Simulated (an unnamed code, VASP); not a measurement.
# LaBi: VASP beside the unnamed code

```
La Bi
1.0
     0.00000    3.69402    3.69402
     3.76790    0.00000    3.69402
     3.76790    3.69402    0.00000
La Bi
1 1
Cartesian
  0.0000 0.0000 0.0000
  1.8840 1.8470 1.8470
```

Change from the starting cell: uniaxial_x strain +2.0%.

Alike in both runs: task single point; functional PBE; k mesh 6 × 6 × 6; occupations fermi-dirac, width 0.02 eV; no spin polarisation.

|  | VASP | unnamed code |
| --- | --- | --- |
| version | VASP 6.6.1 | unnamed code |
| potentials or method | VASP PAW PBE potentials, release 64 (La, Bi_d) | plane waves, PAW |
| plane-wave cutoff (eV) | 520 | 420 |
| valence electrons in the cell | 26 | 26 |

|  | VASP | unnamed code | unnamed code less VASP |
| --- | --- | --- | --- |
| gap on the k mesh at the Fermi level (eV) | 1.23 | 1.23 | -0.001 |
| pressure (GPa) | -0.4 | -0.3 | +0.06 |

Spin-orbit coupling is off throughout.

How long it took:

- unnamed code: 2.5 s of wall time on 2 threads (processor not recorded), started by `dft run input.yaml --threads 2 --pin off --max-ram 2211MiB --backend cpu --events-out ev --progress --plain --runs-dir out`.

Each run was timed once on a shared host, so it is rough. A time includes anything else that the run computed. The unnamed code was a development build.
